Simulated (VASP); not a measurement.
Given:

```yaml
crystal:
  lattice:
    - [0.00000, 2.99706, 2.99706]
    - [2.99706, 0.00000, 2.99706]
    - [2.99706, 2.99706, 0.00000]
  atoms:
    - { symbol: Pb, position: [0.00000, 0.00000, 0.00000] }
    - { symbol: F, position: [0.25000, 0.25000, 0.25000] }
    - { symbol: F, position: [0.78337, 0.71663, 0.78337] }
```

Computed with PBE GGA, VASP's PBE PAW potentials (set 64) (plane waves; VASP). Numerical set-up: 600 eV cut-off, 6×6×6 Γ-centred mesh, Gaussian smearing of 0.050 eV, potentials Pb_d F.

Estimate the energy per atom (σ→0), largest force.

- energy per atom (σ→0) = -4.769 eV/atom
- largest force = 0.475 eV/Å

The absolute energy has meaning only against runs of the same code, potentials and settings.

The compound is PbF2 in the fluorite structure, the β form. This cell was strained or had an atom moved on purpose.
